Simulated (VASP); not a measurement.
Given:

```
Sn
1.0
    0.00000     3.23826     3.23826
    3.23826     0.00000     3.23826
    3.23826     3.23826     0.00000
Sn
2
Direct
  0.00000   0.00000   0.00000
  0.25000   0.25000   0.25000
```

Computed with LDA (Ceperley-Alder, Perdew-Zunger) with spin-orbit coupling, VASP's LDA PAW potentials (set 64) (plane waves; VASP 6.6.1). Numerical set-up: 400 eV cut-off, 9×9×9 Γ-centred mesh, Gaussian smearing of 0.050 eV, potentials Sn_d.

Task: Estimate the energy per atom (σ→0), band gap (over mesh and band path) with the smallest direct gap where there is one.

Result: 
```json
{
  "band gap (over mesh and band path)": "none (metal, semimetal or under 0.01 eV)",
  "energy per atom (σ→0)": "-4.529 eV/atom"
}
```

The compound is Sn in the diamond structure, grey tin, stable below 13 °C. It was relaxed first.
